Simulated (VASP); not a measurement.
SrTe (rock salt), at 1.04 of the tabulated volume:

```
CELL_PARAMETERS angstrom
      0.00000     3.37382     3.37382
      3.37382     0.00000     3.37382
      3.37382     3.37382     0.00000
ATOMIC_POSITIONS crystal
  Sr 0.00000 0.00000 0.00000
  Te 0.50000 0.50000 0.50000
```

The lowest empty band near X, direction across the valley's axis, from PBE with spin-orbit coupling in VASP (PAW); its two spin partners are averaged. The gap over the points computed is 1.52 eV, and the next band on that side lies 1.98 eV away at the edge.

Numerical set-up: 400 eV cut-off, 8×8×8 Γ-centred mesh, Gaussian smearing of 0.050 eV, potentials Sr_sv Te.

```json
[
 {"distance from the edge in k (1/Å)": "0.018", "distance in energy (meV)": "4.7"},
 {"distance from the edge in k (1/Å)": "0.025", "distance in energy (meV)": "9.0"},
 {"distance from the edge in k (1/Å)": "0.035", "distance in energy (meV)": "17.7"},
 {"distance from the edge in k (1/Å)": "0.050", "distance in energy (meV)": "35.9"},
 {"distance from the edge in k (1/Å)": "0.070", "distance in energy (meV)": "69.8"}
]
```

Q: Fit E(1 + αE) = ħ²k²/2m* (ħ²/2m0 = 3.810 eV Å²) and predict the row at 0.095 1/Å.

A: Least squares on the energies gives the electron mass m* = 0.263 m0 and α = 0.25 per eV, and so 126.8 meV. The run gave 126.8 meV, -0.0 meV from the fit.

Left out are points under 3 meV from the edge, since the levels carry 0.1 meV, and points farther than half the way to the next band.

The compound is SrTe in the rock salt structure. The cell was not relaxed at this level.
